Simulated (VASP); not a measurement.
G0W0@PBE gap of GaP (zinc blende) on a 4×4×4 Γ-centred mesh, against ENCUTGW, at NBANDS = 192 and NOMEGA = 64; VASP with its GW potentials, 500 eV. The gap is the smallest on this mesh. Fit it as a straight line in ENCUTGW^(−3/2).

| ENCUTGW | gap (eV) |
|---|---|
| 120 | 2.078 |
| 160 | 2.124 |
| 200 | 2.143 |
| 250 | 2.151 |

### Question
Fit the rows as the text says and predict the value at 300.

### Answer
The line's intercept is 2.193 eV. The line misses the rows by up to 0.004 and gives 2.164 at 300. The run gave 2.153, -0.011 from the line, so the form doesn't hold that far. With NBANDS held at 192 the gap levels off sooner than the line, and the intercept is not its limit. Bands and cutoff have to be raised together for a converged gap.

Left out are failed runs, those that VASP or the mesh makes unfit, and the lowest settings.

The compound is GaP in the zinc blende structure. The cell was not relaxed at this level.
